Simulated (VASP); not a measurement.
Calculation: PBEsol GGA, VASP's PBE PAW potentials (set 64) (plane waves; VASP 6.6.1).

VASP input:

INCAR:
```
SYSTEM = FeS2
PREC = Accurate
ENCUT = 400
EDIFF = 1E-6
NELM = 100
ALGO = Normal
LREAL = .FALSE.
LASPH = .TRUE.
ISMEAR = 0
SIGMA = 0.05
GGA = PS
LMAXMIX = 4
LWAVE = .FALSE.
LCHARG = .FALSE.
IBRION = 2
ISIF = 3
NSW = 60
EDIFFG = -0.01
```

**KPOINTS**
```
Automatic
0
Gamma
5 5 5
```

POSCAR:
```
FeS2
1
    5.4200000000     0.0000000000     0.0000000000
    0.0000000000     5.4200000000     0.0000000000
    0.0000000000     0.0000000000     5.4200000000
Fe S
4 8
Direct
  0.0000000000   0.5000000000   0.5000000000
  0.5000000000   0.0000000000   0.5000000000
  0.0000000000   0.0000000000   0.0000000000
  0.5000000000   0.5000000000   0.0000000000
  0.6150000000   0.8850000000   0.1150000000
  0.1150000000   0.6150000000   0.8850000000
  0.6150000000   0.6150000000   0.6150000000
  0.3850000000   0.3850000000   0.3850000000
  0.8850000000   0.1150000000   0.6150000000
  0.8850000000   0.3850000000   0.1150000000
  0.1150000000   0.8850000000   0.3850000000
  0.3850000000   0.1150000000   0.8850000000
```

POTCAR, in this order: Fe S (PBE.64 set). Program: vasp_std.

The resulting files:

OSZICAR:
```
       N       E                     dE             d eps       ncg     rms          rms(c)
DAV:   1     0.708293628451E+03    0.70829E+03   -0.28929E+04  1056   0.142E+03
DAV:   2     0.279704492069E+02   -0.68032E+03   -0.65758E+03  1056   0.399E+02
DAV:   3    -0.774272792437E+02   -0.10540E+03   -0.98816E+02  1552   0.157E+02
DAV:   4    -0.855882179437E+02   -0.81609E+01   -0.80509E+01  1584   0.450E+01
DAV:   5    -0.857985054402E+02   -0.21029E+00   -0.20917E+00  1600   0.833E+00    0.397E+01
DAV:   6    -0.103325817048E+03   -0.17527E+02   -0.25972E+02  1656   0.141E+02    0.501E+01
DAV:   7    -0.778340096015E+02    0.25492E+02   -0.11878E+02  1656   0.146E+02    0.143E+01
DAV:   8    -0.794649652578E+02   -0.16310E+01   -0.21461E+01  1368   0.186E+01    0.906E+00
DAV:   9    -0.789579103268E+02    0.50705E+00   -0.19546E+00  1608   0.128E+01    0.343E+00
DAV:  10    -0.789269267281E+02    0.30984E-01   -0.58291E-01  1688   0.426E+00    0.112E+00
DAV:  11    -0.789171810427E+02    0.97457E-02   -0.53078E-02  1632   0.183E+00    0.413E-01
DAV:  12    -0.789165134820E+02    0.66756E-03   -0.55952E-03  1440   0.389E-01    0.167E-01
DAV:  13    -0.789163817377E+02    0.13174E-03   -0.62931E-04  1752   0.125E-01    0.715E-02
DAV:  14    -0.789163636447E+02    0.18093E-04   -0.76150E-05  1552   0.478E-02    0.213E-02
DAV:  15    -0.789163641132E+02   -0.46854E-06   -0.64630E-06  1200   0.244E-02
   1 F= -.78916364E+02 E0= -.78916364E+02  d E =-.789164E+02
       N       E                     dE             d eps       ncg     rms          rms(c)
DAV:   1    -0.833590803335E+02   -0.44427E+01   -0.10755E+02  1248   0.884E+01    0.216E+01
DAV:   2    -0.858722844999E+02   -0.25132E+01   -0.76812E+01  1544   0.879E+01    0.220E+01
DAV:   3    -0.792038015220E+02    0.66685E+01   -0.40555E+01  1600   0.819E+01    0.709E+00
DAV:   4    -0.790518885644E+02    0.15191E+00   -0.60710E+00  1248   0.122E+01    0.370E+00
DAV:   5    -0.789864247157E+02    0.65464E-01   -0.29985E-01  1592   0.455E+00    0.217E+00
DAV:   6    -0.789776421363E+02    0.87826E-02   -0.56274E-02  1592   0.137E+00    0.738E-01
DAV:   7    -0.789733990629E+02    0.42431E-02   -0.97143E-03  1512   0.624E-01    0.358E-01
DAV:   8    -0.789728762279E+02    0.52284E-03   -0.24919E-03  1568   0.328E-01    0.198E-01
DAV:   9    -0.789732467824E+02   -0.37055E-03   -0.15637E-03  1576   0.202E-01    0.260E-01
DAV:  10    -0.789728895719E+02    0.35721E-03   -0.18141E-03  1688   0.299E-01    0.572E-02
DAV:  11    -0.789728977518E+02   -0.81799E-05   -0.10492E-04  1272   0.648E-02    0.518E-02
DAV:  12    -0.789728925073E+02    0.52445E-05   -0.18052E-05  1544   0.210E-02    0.636E-03
DAV:  13    -0.789728923524E+02    0.15489E-06   -0.12509E-06   752   0.849E-03
   2 F= -.78972892E+02 E0= -.78972892E+02  d E =-.565282E-01
       N       E                     dE             d eps       ncg     rms          rms(c)
DAV:   1    -0.800773409818E+02   -0.11044E+01   -0.22651E+01  1256   0.418E+01    0.927E+00
DAV:   2    -0.810610747643E+02   -0.98373E+00   -0.19744E+01  1712   0.474E+01    0.112E+01
DAV:   3    -0.792205386711E+02    0.18405E+01   -0.10822E+01  1648   0.308E+01    0.322E+00
DAV:   4    -0.791587354598E+02    0.61803E-01   -0.74610E-01  1544   0.525E+00    0.101E+00
DAV:   5    -0.791509967682E+02    0.77387E-02   -0.37836E-02  1576   0.141E+00    0.404E-01
DAV:   6    -0.791496590484E+02    0.13377E-02   -0.36923E-03  1576   0.339E-01    0.293E-01
DAV:   7    -0.791496902950E+02   -0.31247E-04   -0.24729E-04  1360   0.133E-01    0.223E-01
DAV:   8    -0.791495712537E+02    0.11904E-03   -0.52668E-04  1680   0.165E-01    0.601E-02
DAV:   9    -0.791495528168E+02    0.18437E-04   -0.96398E-05  1712   0.955E-02    0.169E-02
DAV:  10    -0.791495538044E+02   -0.98757E-06   -0.96273E-06  1456   0.161E-02
   3 F= -.79149554E+02 E0= -.79149554E+02  d E =-.233190E+00
       N       E                     dE             d eps       ncg     rms          rms(c)
DAV:   1    -0.791497610774E+02   -0.20826E-03   -0.19542E+00  1088   0.529E+00    0.123E+00
DAV:   2    -0.791719241183E+02   -0.22163E-01   -0.23867E-01  1568   0.293E+00    0.683E-01
DAV:   3    -0.791715663171E+02    0.35780E-03   -0.89767E-03  1752   0.785E-01    0.595E-01
DAV:   4    -0.791714041439E+02    0.16217E-03   -0.57011E-03  1640   0.746E-01    0.515E-01
DAV:   5    -0.791709321721E+02    0.47197E-03   -0.26476E-03  1592   0.372E-01    0.490E-02
DAV:   6    -0.791709091384E+02    0.23034E-04   -0.45991E-04  1568   0.147E-01    0.627E-02
DAV:   7    -0.791709112883E+02   -0.21500E-05   -0.22021E-05  1528   0.392E-02    0.410E-02
DAV:   8    -0.791709067434E+02    0.45449E-05   -0.11479E-05  1544   0.186E-02    0.184E-02
DAV:   9    -0.791709064942E+02    0.24915E-06   -0.24106E-06   944   0.880E-03
   4 F= -.79170906E+02 E0= -.79170906E+02  d E =-.213527E-01
       N       E                     dE             d eps       ncg     rms          rms(c)
DAV:   1    -0.791707540574E+02    0.15269E-03   -0.58943E-02  1112   0.917E-01    0.215E-01
DAV:   2    -0.791714120261E+02   -0.65797E-03   -0.71234E-03  1568   0.515E-01    0.105E-01
DAV:   3    -0.791714081679E+02    0.38582E-05   -0.41881E-04  1752   0.188E-01    0.925E-02
DAV:   4    -0.791713887166E+02    0.19451E-04   -0.20647E-04  1640   0.144E-01    0.746E-02
DAV:   5    -0.791713824805E+02    0.62361E-05   -0.66041E-05  1544   0.452E-02    0.101E-02
DAV:   6    -0.791713804250E+02    0.20555E-05   -0.15422E-05  1616   0.290E-02    0.122E-02
DAV:   7    -0.791713806082E+02   -0.18320E-06   -0.50264E-07   760   0.651E-03
   5 F= -.79171381E+02 E0= -.79171381E+02  d E =-.218268E-01
```

OUTCAR:
```
------------------------ aborting loop because EDIFF is reached ----------------------------------------
  FORCE on cell =-STRESS in cart. coord.  units (eV):
  Direction    XX          YY          ZZ          XY          YZ          ZX
  --------------------------------------------------------------------------------------
  Total        0.0263240      0.0263240      0.0263240      0.0000000      0.0000000     -0.0000000
  in kB        0.2789756      0.2789756      0.2789756      0.0000000      0.0000000     -0.0000000
  external PRESSURE =       0.2789756 kB  Pullay stress =       0.0000000 kB
  volume of cell :      151.18
      direct lattice vectors                 reciprocal lattice vectors
     5.327195567  0.000000000  0.000000000     0.187716029 -0.000000000  0.000000000
     0.000000000  5.327195567 -0.000000000    -0.000000000  0.187716029 -0.000000000
     0.000000000  0.000000000  5.327195567    -0.000000000  0.000000000  0.187716029
  FREE ENERGIE OF THE ION-ELECTRON SYSTEM (eV)
  ---------------------------------------------------
  free  energy   TOTEN  =       -79.1713806082 eV

  energy  without entropy=      -79.1713803978  energy(sigma->0) =      -79.17138050

 reached required accuracy - stopping structural energy minimisation
```
(Selected blocks of OUTCAR.)

**CONTCAR**
```
FeS2
   1.00000000000000
     5.3271955672764220    0.0000000000000000    0.0000000000000000
     0.0000000000000000    5.3271955672764220   -0.0000000000000000
     0.0000000000000000    0.0000000000000000    5.3271955672764220
  Fe              S
     4     8
Direct
     0.0000000000000000    0.5000000000000000    0.5000000000000000
     0.5000000000000000    0.0000000000000000    0.5000000000000000
     0.0000000000000000    0.0000000000000000    0.0000000000000000
     0.5000000000000000    0.5000000000000000    0.0000000000000000
     0.6179243828726582    0.8820756171273418    0.1179243828726581
     0.1179243828726581    0.6179243828726582    0.8820756171273418
     0.6179243828726582    0.6179243828726582    0.6179243828726582
     0.3820756171273419    0.3820756171273419    0.3820756171273419
     0.8820756171273418    0.1179243828726581    0.6179243828726582
     0.8820756171273418    0.3820756171273419    0.1179243828726581
     0.1179243828726581    0.8820756171273418    0.3820756171273419
     0.3820756171273419    0.1179243828726581    0.8820756171273418
```

Energy and stress use the plane-wave basis of the starting cell.

The compound is FeS2 in the pyrite structure. This run relaxes it. Symmetry was kept, so distortions that lower it aren't found. The run is not spin-polarised, so no magnetic state was tried.
